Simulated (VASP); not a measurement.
# LiTi2O4 (Pmma) in VASP: single point with PBE

Aim: the single point of LiTi2O4 with PBE.

All numbers are computed with VASP 6.6.1; they aren't measurements. Logs are shortened: lines on timing, memory, paths and dates and some standing lists are left out, and cuts for length are marked.

## Step 1: The cell of the first run

Symmetry: Pmma, No. 51, orthorhombic system. Conventional cell: a = 4.014 Å, b = 3.912 Å, c = 9.071 Å, α = 90.00°, β = 90.00°, γ = 90.00°. Within 2.5 Å of Ti (site symmetry mm2) lie 6 O at 1.92 to 2.07 Å. Within 2.6 Å of Ti (site symmetry mm2) lie 6 O at 1.94 to 2.22 Å. Within 2.7 Å of O (site symmetry mm2) lie 3 Ti at 2.03 to 2.07 Å and 2 Li at 2.05 Å and 2 O at 2.66 Å. Within 2.6 Å of O (site symmetry mm2) lie 3 Ti at 1.94 to 2.01 Å and 1 Li at 2.05 Å. O (site symmetry mm2) has 3 Ti at 1.92 to 2.01 Å within 2.5 Å. Within 2.7 Å of O (site symmetry mm2) lie 3 Ti at 1.96 to 2.22 Å and 2 Li at 2.01 Å and 2 O at 2.62 Å. Li (site symmetry mm2) has 5 O at 2.01 to 2.05 Å within 2.7 Å.

## Step 2: Single point, PBE

Contents of INCAR:

```
ALGO = Normal ; EDIFF = 1E-6
ENCUT = 520 ; GGA = PE
ISIF = 2 ; ISMEAR = 0
LASPH = True ; LCHARG = False
LREAL = False ; LWAVE = False
NBANDS = 64 ; NELM = 100
PREC = Accurate ; SIGMA = 0.05
```

Contents of KPOINTS:

```
k-points
0
Gamma
  10 8 4
```

Contents of POSCAR:

```
LiTi2O4
1.0
    3.9123141380      0.0000000000      0.0000000000
    0.0000000000      4.0137754400      0.0000000000
    0.0000000000      0.0000000000      9.0710439857
Ti O Li
4 8 2
Direct
    0.0000000000      0.2500000000      0.8676903845
    0.0000000000      0.7500000000      0.1323096155
    0.5000000000      0.7500000000      0.3958626604
    0.5000000000      0.2500000000      0.6041373396
    0.0000000000      0.2500000000      0.0963680613
    0.0000000000      0.7500000000      0.9036319387
    0.5000000000      0.7500000000      0.6098299423
    0.5000000000      0.2500000000      0.3901700577
    0.0000000000      0.2500000000      0.6560168397
    0.0000000000      0.7500000000      0.3439831603
    0.5000000000      0.7500000000      0.1514477970
    0.5000000000      0.2500000000      0.8485522030
    0.5000000000      0.7500000000      0.8356344552
    0.5000000000      0.2500000000      0.1643655448
```

Potentials or basis: VASP PAW PBE potentials, release 64 (Ti_sv, O, Li_sv).

On the command line:

```bash
$ cat potpaw_PBE.64/Ti_sv/POTCAR potpaw_PBE.64/O/POTCAR potpaw_PBE.64/Li_sv/POTCAR > POTCAR
$ mpirun -np 1 vasp_std > vasp.out
```

OUTCAR:

```text
EDIFF = 1E-6
   ENCUT = 520
   GGA = PE
   ISIF = 2
   ISMEAR = 0
   LASPH = True
   LREAL = False
   NELM = 100
   PREC = Accurate

 ion  position               nearest neighbor table
   1  0.000  0.250  0.868-   9 1.92  12 1.96  12 1.96   6 2.03   6 2.03   5 2.07
   2  0.000  0.750  0.132-  10 1.92  11 1.96  11 1.96   5 2.03   5 2.03   6 2.07
   3  0.500  0.750  0.396-   7 1.94   8 2.01   8 2.01  10 2.01  10 2.01  11 2.22   4 2.76   4 2.76

   4  0.500  0.250  0.604-   8 1.94   7 2.01   7 2.01   9 2.01   9 2.01  12 2.22   3 2.76   3 2.76

   5  0.000  0.250  0.096-   2 2.03   2 2.03  14 2.05  14 2.05   1 2.07
   6  0.000  0.750  0.904-   1 2.03   1 2.03  13 2.05  13 2.05   2 2.07
   7  0.500  0.750  0.610-   3 1.94   4 2.01   4 2.01  13 2.05
   8  0.500  0.250  0.390-   4 1.94   3 2.01   3 2.01  14 2.05
   9  0.000  0.250  0.656-   1 1.92   4 2.01   4 2.01
  10  0.000  0.750  0.344-   2 1.92   3 2.01   3 2.01
  11  0.500  0.750  0.151-   2 1.96   2 1.96  14 2.01  14 2.01   3 2.22
  12  0.500  0.250  0.849-   1 1.96   1 1.96  13 2.01  13 2.01   4 2.22
  13  0.500  0.750  0.836-  12 2.01  12 2.01   7 2.05   6 2.05   6 2.05
  14  0.500  0.250  0.164-  11 2.01  11 2.01   8 2.05   5 2.05   5 2.05

  LATTYP: Found a simple orthorhombic cell.
 ALAT       =     3.9123141380
 B/A-ratio  =     1.0259338331
 C/A-ratio  =     2.3185878398

  Lattice vectors:

 A1 = (   3.9123141380,   0.0000000000,   0.0000000000)
 A2 = (   0.0000000000,   4.0137754400,   0.0000000000)
 A3 = (   0.0000000000,   0.0000000000,   9.0710439857)

Analysis of symmetry for initial positions (statically):
=====================================================================
 Subroutine PRICEL returns:
 Original cell was already a primitive cell.

 Routine SETGRP: Setting up the symmetry group for a
 simple orthorhombic supercell.

 Subroutine GETGRP returns: Found  8 space group operations
 (whereof  4 operations were pure point group operations)
 out of a pool of  8 trial point group operations.

The static configuration has the point symmetry C_2h.
 The point group associated with its full space group is D_2h.

Analysis of symmetry for dynamics (positions and initial velocities):
=====================================================================
 Subroutine PRICEL returns:
 Original cell was already a primitive cell.

 Routine SETGRP: Setting up the symmetry group for a
 simple orthorhombic supercell.

[... 143 lines left out ...]
   EFERMI =   0.00;   METHOD = LEGACY
   ISMEAR =     0;   SIGMA  =   0.05  broadening in eV -4-tet -1-fermi 0-gaus
   EFERMI_NEDOS =   21; number of points for ismear=-14 and -15
   IALGO  =     38    algorithm
   IMIX   =      4    mixing-type and parameters
     AMIX     =   0.40;   BMIX     =  1.00
     AMIX_MAG =   1.60;   BMIX_MAG =  1.00
  volume/ion in A,a.u.               =      10.17        68.66
  Fermi-wavevector in a.u.,A,eV,Ry     =   1.464626  2.767743 29.186273  2.145131
  Thomas-Fermi vector in A             =   2.580580
   LORBIT       =      0    0 simple, 1 ext, 2 COOP (PROOUT), +10 PAW based schemes
   GGA     = PE    functional components
   LHFCALC =     F    Hartree Fock is set to
   AEXX    =    0.0000 exact exchange contribution
   IVDW    =     0    specifies the selected vdW correction
   LEPSILON=     F    determine dielectric tensor
   LRPA    =     F    only Hartree local field effects (RPA)
 non-spin polarized calculation
 Gauss-broadening in eV      SIGMA  =   0.05
  energy-cutoff  :      520.00
  volume of cell :      142.44
 maximum number of plane-waves:      3874
 NGX is ok and might be reduce to    30
   NGX = 15   NGY = 15   NGZ = 33

 number of electron     101.9999965 magnetization

 Free energy of the ion-electron system (eV)
  ---------------------------------------------------
  ext. energy  EPLUGINS =         0.00000000
  ---------------------------------------------------
  free energy    TOTEN  =      -114.45369700 eV

  energy without entropy =     -114.44380243  energy(sigma->0) =     -114.44874972

 E-fermi :   7.0118     XC(G=0): -11.0710

 val. band max:        7.0054708175   @ k =   0.1000   0.2500   0.5000
 cond. band min:       7.0127644251   @ k =   0.0000   0.2500   0.0000
 fundamental gap:      0.0072936076
 Fermi energy:         7.0118222887

 k-point     1 :       0.0000    0.0000    0.0000
  band No.  band energies     occupation
      1     -51.9145      2.00000
      2     -51.8945      2.00000
      3     -51.4345      2.00000
      4     -51.3518      2.00000
      5     -38.9333      2.00000
      6     -38.9323      2.00000
[... 1573 lines left out ...]
     62       9.0844      0.00000
     63       9.9656      0.00000

 [... further k-points ...]

 [bands above 63 left out]

------------------------ aborting loop because EDIFF is reached ----------------------------------------

  FORCE on cell =-STRESS in cart. coord.  units (eV):
  Direction    XX          YY          ZZ          XY          YZ          ZX
  --------------------------------------------------------------------------------------
  -------------------------------------------------------------------------------------
  Total        0.4189305      0.4391347      0.5013548      0.0000000     -0.0000000      0.0000000
  in kB        4.7120355      4.9392876      5.6391250      0.0000000     -0.0000000      0.0000000
  external PRESSURE =       5.0968160 kB  Pullay stress =       0.0000000 kB

 VOLUME and BASIS-vectors are now :
 -----------------------------------------------------------------------------
  energy-cutoff  :      520.00
  volume of cell :      142.44
      direct lattice vectors                 reciprocal lattice vectors
     3.912314138  0.000000000  0.000000000     0.255603197  0.000000000  0.000000000
     0.000000000  4.013775440  0.000000000     0.000000000  0.249141990  0.000000000
     0.000000000  0.000000000  9.071043986     0.000000000  0.000000000  0.110240894

 POSITION                                       TOTAL-FORCE (eV/Angst)
 -----------------------------------------------------------------------------------
      0.00000      1.00344      7.87086        -0.000000     -0.000000      0.040366
      0.00000      3.01033      1.20019        -0.000000     -0.000000     -0.040366
      1.95616      3.01033      3.59089        -0.000000     -0.000000     -0.033428
      1.95616      1.00344      5.48016        -0.000000      0.000000      0.033428
      0.00000      1.00344      0.87416        -0.000000     -0.000000      0.016907
      0.00000      3.01033      8.19689         0.000000     -0.000000     -0.016907
      1.95616      3.01033      5.53179        -0.000000     -0.000000      0.049627
      1.95616      1.00344      3.53925        -0.000000     -0.000000     -0.049627
      0.00000      1.00344      5.95076         0.000000     -0.000000     -0.047278
      0.00000      3.01033      3.12029        -0.000000      0.000000      0.047278
      1.95616      3.01033      1.37379        -0.000000      0.000000     -0.002664
      1.95616      1.00344      7.69725        -0.000000      0.000000      0.002664
      1.95616      3.01033      7.58008        -0.000000     -0.000000     -0.000916
      1.95616      1.00344      1.49097        -0.000000     -0.000000      0.000916
 -----------------------------------------------------------------------------------
    total drift:                                0.000000      0.000000      0.000000

  FREE ENERGIE OF THE ION-ELECTRON SYSTEM (eV)
  ---------------------------------------------------
  free  energy   TOTEN  =      -114.4536970023 eV

  energy  without entropy=     -114.4438024304  energy(sigma->0) =     -114.44874972
```

It took 14 min on 1 thread of Intel Xeon Platinum 8488C (Sapphire Rapids), shared host; peak memory 0.65 GiB.

What came out:

```
Free energy            : -114.4537 eV
Largest force          : 0.050 eV/Å
Band gap on the k mesh : zero (bands 51 and 52 overlap by 1.47 eV)
```

Forces in eV/Å, atoms in the order of the input:
```
Ti   0.000  0.000  0.040
Ti   0.000  0.000 -0.040
Ti   0.000  0.000 -0.033
Ti   0.000  0.000  0.033
O    0.000  0.000  0.017
O    0.000  0.000 -0.017
O    0.000  0.000  0.050
O    0.000  0.000 -0.050
O    0.000  0.000 -0.047
O    0.000  0.000  0.047
O    0.000  0.000 -0.003
O    0.000  0.000  0.003
Li   0.000  0.000 -0.001
Li   0.000  0.000  0.001
```

Caveat: the cutoff is under 1.25 times the usual one of these potentials, so pressure, stress and relaxed cells hold a basis-set (Pulay) error; semilocal functionals often make such compounds metallic where correlation or magnetic order opens a gap, which also shifts bond lengths.
